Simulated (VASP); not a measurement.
VASP runs on BeI2 (space group Ibam) share one base input (PBEsol GGA, plane waves, VASP's PBE PAW potentials (set 64)) and change the settings named in each case.

POSCAR:
```
BeI2
1
   -3.1815740000     5.8962040000     3.0965900000
    3.1815740000    -5.8962040000     3.0965900000
    3.1815740000     5.8962040000    -3.0965900000
Be I
2 4
Direct
  0.2500000000   0.2500000000   0.0000000000
  0.7500000000   0.7500000000   0.0000000000
  0.6153700000   0.2870300000   0.9024000000
  0.3846300000   0.7129700000   0.0976000000
  0.8846300000   0.7870300000   0.6716600000
  0.1153700000   0.2129700000   0.3283400000
```

### INCAR
```
ALGO  =  Normal
EDIFF  =  1E-6
ENCUT  =  300
GGA  =  PS
ISIF  =  2
ISMEAR  =  -1
LASPH  =  .TRUE.
LCHARG  =  .FALSE.
LMAXMIX  =  4
LREAL  =  .FALSE.
LWAVE  =  .FALSE.
NELM  =  100
PREC  =  Accurate
SIGMA  =  0.01
SYSTEM  =  BeI2
```

File KPOINTS:
```
Automatic mesh
0
Gamma
3 3 3
0 0 0
```

POTCAR, in this order: Be I (PBE.64 set). Program: vasp_std.

```tsv
change	E(σ→0) (eV/atom)	pressure (GPa)	largest force (eV/Å)
base run	-3.0293	-1.70	0.507
GGA removed, POTCAR Be I (LDA.64 set)	-3.2292	-2.68	0.625
GGA_COMPAT = .FALSE., LNONCOLLINEAR = .TRUE., LSORBIT = .TRUE., MAGMOM = 0.0 0.0 0.0 0.0 0.0 0.0 0.0 0.0 0.0 0.0 0.0 0.0 0.0 0.0 0.0 0.0 0.0 0.0, program vasp_ncl	-3.1132	-1.64	0.483
KPOINTS 5×5×5 Γ-centred mesh	-3.0294	___	___
```

Q: Fill in the missing entries.

A: 
- KPOINTS 5×5×5 Γ-centred mesh, pressure (GPa): -1.71
- KPOINTS 5×5×5 Γ-centred mesh, largest force (eV/Å): 0.506

Energies of different potentials or functionals have different zeros.  Unless said otherwise, spin-orbit coupling is left out, though it shifts the bands of the heavy elements here. At 300 eV the pressure can carry a Pulay error.

Left out are runs that ran out of time, are held back, or changed the cell or the kind of run, fixed moments of cells without a moment, rows past the twelfth, gaps on odd meshes, pressures of charged cells and columns that move by less than the noise.

The structure comes from a computed database's BeI2 entry (Ibam). The cell was not relaxed at this level, forces remain on its atoms, its lattice was scaled by up to 2.5 %.
